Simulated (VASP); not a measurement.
Crystal: Ga3BiO4.

```
Ga Bi O
1.0
     3.58205    0.00000    0.00000
     0.00000    3.58205    0.00000
     0.00000    0.00000    8.47713
Ga Bi O
3 1 4
Direct
  0.00000 0.00000 0.72562
  0.00000 0.00000 0.27438
  0.50000 0.50000 0.00000
  0.50000 0.50000 0.50000
  0.00000 0.50000 0.84144
  0.50000 0.00000 0.15856
  0.00000 0.50000 0.15856
  0.50000 0.00000 0.84144
```

The cell was built by a generator and needn't be a form met in nature.

| Item | Value |
| --- | --- |
| Program | VASP 6.6.1 |
| Task | relaxation of cell and atoms |
| Functional | PBE |
| Potentials or basis | VASP PAW PBE potentials, release 64 (Ga_d, Bi_d, O) |
| Cutoff | 520 eV |
| k mesh | 4 × 4 × 2 |
| Occupations | gaussian, width 0.15 eV |
| Spin | no spin polarisation |

At the start: pressure -3.8 GPa; volume 13.60 Å³/atom.

How do energy, volume and symmetry change on relaxing?

Over 17 steps the energy falls by 139.0 meV/atom and the volume is 14.70 Å³/atom (+8.1 %); space group P4/mmm (No. 123, to 0.05 Å).

The path:
```tsv
step	energy change (eV)	largest force (eV/Å)	pressure (GPa)	volume (Å³)
1	0.0000	3.0195	-3.75	108.77
2	-0.7746	0.6521	4.61	103.75
3	-0.7834	0.3637	5.39	103.26
4	-0.8858	0.2044	-1.95	108.89
5	-0.8977	0.3029	0.14	107.46
6	-0.8976	0.2283	-0.57	107.58
7	-0.9228	0.1697	0.05	107.91
8	-0.9814	0.0960	0.42	108.87
9	-1.0110	0.5486	2.85	110.76
10	-1.0205	0.5314	2.42	111.17
11	-1.0449	0.4911	2.20	112.39
12	-1.0759	0.4060	1.06	114.84
13	-1.0622	0.3231	-0.03	119.69
14	-1.0794	0.3179	0.73	116.61
15	-1.0786	0.3665	0.94	117.35
16	-1.0932	0.2275	0.30	117.42
17	-1.1124	0.0727	-0.24	117.58
```

Final structure:
```
Ga Bi O
1.0
     3.61491    0.00000    0.00000
     0.00000    3.61491    0.00000
     0.00000    0.00000    8.99780
Ga Bi O
3 1 4
Direct
  0.00000 0.00000 0.78271
  0.00000 0.00000 0.21729
  0.50000 0.50000 0.00000
  0.50000 0.50000 0.50000
  0.00000 0.50000 0.86054
  0.50000 0.00000 0.13946
  0.00000 0.50000 0.13946
  0.50000 0.00000 0.86054
```

Caveat: the k mesh is coarse (spacing up to 0.44 Å⁻¹), so the values aren't converged; the relaxation stopped at a loose force limit of 0.08 eV/Å, so its end isn't a converged minimum.

The PBE cell relaxation behind this (8 atoms in its input) took 5.7 min of wall time on one MPI rank of AMD EPYC 7R13 (Zen 3). Command: `mpirun -np 1 vasp_std > vasp.out`. The host was shared with other jobs, which can slow a run.
